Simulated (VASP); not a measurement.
All values below come from PBE GGA, VASP's PBE PAW potentials (set 64) (plane waves; VASP).

The input files of a VASP run:

**POSCAR**
```
CdI2
1
    2.1683913082    -3.7557642234     0.0000000000
    2.1683913082     3.7557642234     0.0000000000
    0.0000000000     0.0000000000     7.5628101493
Cd I
1 2
Direct
  1.0000000000   0.0000000000   0.0000000000
  0.3333330000   0.6666670000   0.2275839459
  0.6666670000   0.3333330000   0.7724160541
```

### INCAR
```
SYSTEM = CdI2
PREC = Accurate
ENCUT = 520
EDIFF = 1E-7
NELM = 100
ALGO = Normal
LREAL = .FALSE.
LASPH = .TRUE.
ISMEAR = 0
SIGMA = 0.05
GGA = PE
LMAXMIX = 4
LWAVE = .FALSE.
LCHARG = .FALSE.
ISIF = 4
IBRION = 2
NSW = 30
EDIFFG = -0.01
```

### KPOINTS
```
Automatic mesh
0
Gamma
6 6 3
0 0 0
```

POTCAR, in this order: Cd I (PBE.64 set). Program: vasp_std.

Output of the run:

OSZICAR:
```
       N       E                     dE             d eps       ncg     rms          rms(c)
DAV:   1     0.162899380968E+03    0.16290E+03   -0.11569E+04   578   0.129E+03
DAV:   2     0.409230584923E+01   -0.15881E+03   -0.15479E+03   729   0.273E+02
DAV:   3    -0.573086091475E+01   -0.98232E+01   -0.98051E+01   666   0.679E+01
DAV:   4    -0.591058025490E+01   -0.17972E+00   -0.17970E+00   914   0.841E+00
DAV:   5    -0.591116695865E+01   -0.58670E-03   -0.58668E-03   712   0.525E-01    0.585E+00
DAV:   6    -0.557668551151E+01    0.33448E+00   -0.72439E-01   616   0.864E+00    0.499E+00
DAV:   7    -0.554822494564E+01    0.28461E-01   -0.22840E-01   678   0.308E+00    0.215E+00
DAV:   8    -0.554804995718E+01    0.17499E-03   -0.27503E-02   648   0.197E+00    0.392E-01
DAV:   9    -0.554795793334E+01    0.92024E-04   -0.31264E-03   694   0.631E-01    0.115E-01
DAV:  10    -0.554797640948E+01   -0.18476E-04   -0.38273E-04   674   0.207E-01    0.364E-02
DAV:  11    -0.554799441252E+01   -0.18003E-04   -0.42020E-05   705   0.569E-02    0.164E-02
DAV:  12    -0.554799474655E+01   -0.33403E-06   -0.23586E-06   815   0.138E-02    0.110E-02
DAV:  13    -0.554799453534E+01    0.21121E-06   -0.19126E-06   729   0.126E-02    0.191E-03
DAV:  14    -0.554799453756E+01   -0.22164E-08   -0.23137E-07   530   0.509E-03
   1 F= -.55479945E+01 E0= -.55479945E+01  d E =-.554799E+01
       N       E                     dE             d eps       ncg     rms          rms(c)
DAV:   1    -0.554802665620E+01   -0.32121E-04   -0.16626E-03   584   0.261E-01    0.255E-02
DAV:   2    -0.554802317835E+01    0.34779E-05   -0.51051E-05   619   0.492E-02    0.112E-02
DAV:   3    -0.554802009595E+01    0.30824E-05   -0.32602E-06   710   0.142E-02    0.624E-03
DAV:   4    -0.554801929774E+01    0.79821E-06   -0.20253E-06   652   0.106E-02    0.182E-03
DAV:   5    -0.554801935606E+01   -0.58323E-07   -0.20559E-07   496   0.380E-03
   2 F= -.55480194E+01 E0= -.55480194E+01  d E =-.248185E-04
       N       E                     dE             d eps       ncg     rms          rms(c)
DAV:   1    -0.554814301330E+01   -0.12372E-03   -0.14918E-02   580   0.782E-01    0.764E-02
DAV:   2    -0.554811043734E+01    0.32576E-04   -0.45928E-04   616   0.148E-01    0.334E-02
DAV:   3    -0.554808183197E+01    0.28605E-04   -0.29493E-05   681   0.428E-02    0.187E-02
DAV:   4    -0.554807378947E+01    0.80425E-05   -0.18397E-05   669   0.318E-02    0.542E-03
DAV:   5    -0.554807412723E+01   -0.33776E-06   -0.19012E-06   650   0.114E-02    0.332E-03
DAV:   6    -0.554807416297E+01   -0.35741E-07   -0.85394E-08   449   0.203E-03
   3 F= -.55480742E+01 E0= -.55480742E+01  d E =-.796254E-04
```

### OUTCAR
```
------------------------ aborting loop because EDIFF is reached ----------------------------------------
  FORCE on cell =-STRESS in cart. coord.  units (eV):
  Direction    XX          YY          ZZ          XY          YZ          ZX
  --------------------------------------------------------------------------------------
  Total        0.0238555      0.0238555      0.0431558     -0.0000000      0.0000000      0.0000000
  in kB        0.3102776      0.3102776      0.5613072     -0.0000000      0.0000000      0.0000000
  external PRESSURE =       0.3939541 kB  Pullay stress =       0.0000000 kB
  volume of cell :      123.18
      direct lattice vectors                 reciprocal lattice vectors
     2.167225115 -3.753744318 -0.000000000     0.230709766 -0.133200335  0.000000000
     2.167225115  3.753744318 -0.000000000     0.230709766  0.133200335 -0.000000000
     0.000000000  0.000000000  7.570951499     0.000000000  0.000000000  0.132083794
  FREE ENERGIE OF THE ION-ELECTRON SYSTEM (eV)
  ---------------------------------------------------
  free  energy   TOTEN  =        -5.5480741630 eV

  energy  without entropy=       -5.5480741630  energy(sigma->0) =       -5.54807416

 reached required accuracy - stopping structural energy minimisation
```
(Selected blocks of OUTCAR.)

CONTCAR:
```
CdI2
   1.00000000000000
     2.1672251153005657   -3.7537443175280063   -0.0000000000000000
     2.1672251153005657    3.7537443175280063   -0.0000000000000000
     0.0000000000000000    0.0000000000000000    7.5709514994201328
  Cd              I
     1     2
Direct
     0.0000000000000000    0.0000000000000000    0.0000000000000000
     0.3333330000000032    0.6666669999999968    0.2272288256545317
     0.6666669999999968    0.3333330000000032    0.7727711743454684
```

Without a dispersion term in the relaxation, distances and binding between the weakly bound layers, chains or molecules are unreliable, and so is what depends on them.

The compound is CdI2 in the 1T layered structure. This run relaxes it. Symmetry was kept, so distortions that lower it aren't found.
